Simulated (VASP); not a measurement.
```
CELL_PARAMETERS angstrom
      0.00000     2.06677     2.06417
      2.05655     0.00000     2.06417
      2.05655     2.06677     0.00000
ATOMIC_POSITIONS crystal
  Mg 0.00000 0.00000 0.00000
  O  0.48675 0.51325 0.51325
```

These are PBE GGA, VASP's PBE PAW potentials (set 64) (plane waves; VASP) values and carry that method's errors. Settings: 520 eV cut-off, 10×10×10 Γ-centred mesh, Gaussian smearing of 0.050 eV, potentials Mg O.

Q: Give the stress tensor in GPa (positive for a compressed cell).

A: 
```
18.13   0.00   0.00
 0.00  15.22   0.00
 0.00   0.00  15.58
```
The pressure is its mean diagonal, 16.31 GPa.

The compound is MgO in the rock salt structure. The cell was not relaxed at this level, atoms are displaced from their ideal sites.
